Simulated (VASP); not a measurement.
Level of theory: optB86b-vdW, VASP's PBE PAW potentials (set 64) (plane waves; VASP 6.6.1).

A VASP calculation is set up with these files.

**KPOINTS**
```
k-points along high-symmetry lines
10
Line-mode
Reciprocal
  0.000000   0.000000   0.000000 ! GAMMA
 -0.000000   0.500000   0.000000 ! M

 -0.000000   0.500000   0.000000 ! M
 -0.333333   0.666667   0.000000 ! K

 -0.333333   0.666667   0.000000 ! K
  0.000000   0.000000   0.000000 ! GAMMA

  0.000000   0.000000   0.000000 ! GAMMA
  0.000000   0.000000   0.500000 ! A

  0.000000   0.000000   0.500000 ! A
 -0.000000   0.500000   0.500000 ! L

 -0.000000   0.500000   0.500000 ! L
 -0.333333   0.666667   0.500000 ! H

 -0.333333   0.666667   0.500000 ! H
  0.000000   0.000000   0.500000 ! A

 -0.000000   0.500000   0.500000 ! L
 -0.000000   0.500000   0.000000 ! M

 -0.333333   0.666667   0.500000 ! H
 -0.333333   0.666667   0.000000 ! K
```

**INCAR**
```
SIGMA = 0.05
AGGAC = 0.0
PARAM2 = 1.0
GGA = MK
LUSE_VDW = .True.
PARAM1 = 0.1234
PREC = Accurate
ALGO = Normal   ! blocked Davidson
LORBIT = 11   ! lm-projected
LCHARG = .False.
ICHARG = 11   ! fixed density
LWAVE = .False.
SYSTEM = Ti
LASPH = .True.   ! aspherical one-centre terms
ENCUT = 520   ! plane-wave cut-off (eV)
NELM = 100
ISMEAR = 0   ! Gaussian
LMAXMIX = 4   ! l cut-off of mixed one-centre charges
EDIFF = 1E-7   ! SCF stop (eV)
LREAL = .False.
```

POSCAR:
```
Ti
2.9107980
  0.4999999838  -0.8660253951   0.0000000000
  0.4999999838   0.8660253951   0.0000000000
  0.0000000000   0.0000000000   1.5853860633
Ti
2
Cartesian
  0.4999999838   0.2886757091   0.3963465158
  0.4999999838  -0.2886757091   1.1890395475
```

POTCAR, in this order: Ti_sv (PBE.64 set). Program: vasp_std. Read from the step before: CHGCAR.

Output

**OUTCAR**
```
 ion  position               nearest neighbor table
   1  0.333  0.667  0.250-   2 2.85   2 2.85   2 2.85   2 2.85   2 2.85   2 2.85
   2  0.667  0.333  0.750-   1 2.85   1 2.85   1 2.85   1 2.85   1 2.85   1 2.85
  LATTYP: Found a hexagonal cell.
 ALAT       =     2.9107979546
 C/A-ratio  =     1.5853860880
 Subroutine PRICEL returns:
 Original cell was already a primitive cell.
 Subroutine GETGRP returns: Found 24 space group operations
The static configuration has the point symmetry D_3d.
 The point group associated with its full space group is D_6h.
The dynamic configuration has the point symmetry D_3d.
 Subroutine INISYM returns: Found 24 space group operations
   k-points           NKPTS =     90   k-points in BZ     NKDIM =     90   number of bands    NBANDS=     16
   number of dos      NEDOS =    301   number of ions     NIONS =      2
   total plane-waves  NPLWV =  20736
   dimension x,y,z NGX =    24 NGY =   24 NGZ =   36
   dimension x,y,z NGXF=    48 NGYF=   48 NGZF=   72
   ions per type =               2
   PREC   = accura    normal or accurate (medium, high low for compatibility)
   ISTART =      0    job   : 0-new  1-cont  2-samecut
   ICHARG =     11    charge: 1-file 2-atom 10-const
   ISPIN  =      1    spin polarized calculation?
   LNONCOLLINEAR =      F non collinear calculations
   LSORBIT =      F    spin-orbit coupling
...
```

OSZICAR:
```
       N       E                     dE             d eps       ncg     rms          rms(c)
DAV:   1     0.257945593022E+03    0.25795E+03   -0.14108E+04  2880   0.192E+03
DAV:   2     0.202413855958E+02   -0.23770E+03   -0.23625E+03  2944   0.497E+02
DAV:   3    -0.867820723205E+01   -0.28920E+02   -0.28575E+02  5584   0.137E+02
DAV:   4    -0.100775487419E+02   -0.13993E+01   -0.13987E+01  3088   0.316E+01
DAV:   5    -0.101627207160E+02   -0.85172E-01   -0.85171E-01  4608   0.521E+00
DAV:   6    -0.101633792463E+02   -0.65853E-03   -0.65853E-03  3112   0.575E-01
DAV:   7    -0.101634043341E+02   -0.25088E-04   -0.25088E-04  4808   0.991E-02
DAV:   8    -0.101634046392E+02   -0.30511E-06   -0.30516E-06  3184   0.943E-03
DAV:   9    -0.101634046557E+02   -0.16552E-07   -0.17198E-07  3032   0.185E-03
   1 F= -.10163405E+02 E0= -.10161179E+02  d E =-.445165E-02
```

**OUTCAR**
```
 val. band max:        8.5811769705   @ k =  -0.0000   0.0000   0.5000

 cond. band min:       8.6050197572   @ k =  -0.1852   0.3704   0.5000



 k-point     1 :       0.0000    0.0000    0.0000
  band No.  band energies     occupation
      1     -48.1304      2.00000
      2     -47.9767      2.00000
      3     -24.8634      2.00000
      4     -24.1600      2.00000
      5     -24.1600      2.00000
      6     -24.0919      2.00000
      7     -24.0514      2.00000
      8     -24.0514      2.00000
      9       2.3302      2.00000
     10       5.7762      2.00000
     11       9.2847      0.00000
     12       9.2847      0.00000
     13       9.3887      0.00000
     14       9.3933      0.00000
     15       9.7986      0.00000
     16       9.7986      0.00000

 k-point     2 :       0.0000    0.0556    0.0000
  band No.  band energies     occupation
      1     -48.1269      2.00000
      2     -47.9753      2.00000
      3     -24.8560      2.00000
      4     -24.1754      2.00000
      5     -24.1652      2.00000
      6     -24.0950      2.00000
      7     -24.0675      2.00000
      8     -24.0534      2.00000
      9       2.4191      2.00000
     10       5.8468      2.00000
     11       9.0881      0.00000
     12       9.2020      0.00000
     13       9.3481      0.00000
     14       9.5481      0.00000
     15       9.7531      0.00000
     16       9.8551      0.00000

 k-point     3 :       0.0000    0.1111    0.0000
  band No.  band energies     occupation
      1     -48.1169      2.00000
      2     -47.9714      2.00000
      3     -24.8341      2.00000
      4     -24.2198      2.00000
      5     -24.1798      2.00000
      6     -24.1132      2.00000
      7     -24.1044      2.00000
      8     -24.0593      2.00000
      9       2.6809      2.00000
     10       6.0460      2.00000
     11       8.7642      0.00000
     12       8.7977      0.00000
     13       9.5349      0.00000
     14       9.6004      0.00000
...
```

The density is held fixed in this step, so its total energy and stress have no physical meaning.

The crystal is Ti in the hcp structure, run without spin polarization. It was relaxed first. It is a metal: the "val. band max" and "cond. band min" lines only give the highest occupied and lowest empty levels among the sampled points of the path, so their difference is no band gap.
